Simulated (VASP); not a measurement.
A run of VASP 6.6.1:

File POSCAR:

```
NaSbF6
1.0
    0.0733905000      4.2439072900      4.2398508100
    4.2723076400      0.0364365500      4.2768047600
    4.2515965600      4.2601501600      0.0571476300
Sb Na F
1 1 6
Direct
    0.0093010000      0.9979120000      0.9909740000
    0.5070860000      0.4976480000      0.4981720000
    0.8037020000      0.2139630000      0.2194960000
    0.2192150000      0.7871060000      0.2335680000
    0.2154360000      0.7838080000      0.7733330000
    0.7680230000      0.2167610000      0.7977830000
    0.2090900000      0.2307620000      0.7914430000
    0.7536250000      0.7840460000      0.2400970000
```

The input INCAR.step1:

```
SYSTEM = NaSbF6
PREC = Accurate ; ENCUT = 520
ISMEAR = -5 ; SIGMA = 0.1
LREAL = .False. ; LASPH = .True.
NELM = 100 ; GGA = PE
ALGO = Normal ; EDIFF = 1E-4
LWAVE = .True. ; LCHARG = .False.
```

File INCAR.step2:

```
SYSTEM = NaSbF6
PREC = Accurate ; ENCUT = 520
EDIFF = 1E-7 ; ISMEAR = -1
SIGMA = 0.1 ; LREAL = .False.
LASPH = .True. ; NELM = 100
ALGO = Normal ; ISIF = 2
LWAVE = .False. ; LCHARG = .False.
METAGGA = R2SCAN ; LMIXTAU = .True.
LORBIT = 11 ; ISTART = 1
```

File KPOINTS:

```
Automatic mesh
0
Gamma
  4 4 4
  0 0.5 0
```

Potentials or basis: VASP PAW PBE potentials, release 64 (Sb, Na_pv, F).

Run with:

```sh
$ cat potpaw_PBE.64/Sb/POTCAR potpaw_PBE.64/Na_pv/POTCAR potpaw_PBE.64/F/POTCAR > POTCAR
$ cp INCAR.step1 INCAR
$ mpirun -np 1 vasp_std > vasp.out
$ cp INCAR.step2 INCAR
$ mpirun -np 1 vasp_std > vasp.out
```

Hardware: 1 thread of Intel(R) Xeon(R) 6975P-C (Granite Rapids), on a shared host.

Question: How long does it take, and how much memory?

Answer: Run time: 5.7 min on 1 thread of Intel(R) Xeon(R) 6975P-C (Granite Rapids), with other jobs on the host, peak memory 0.43 GiB. Counts: k points 32.
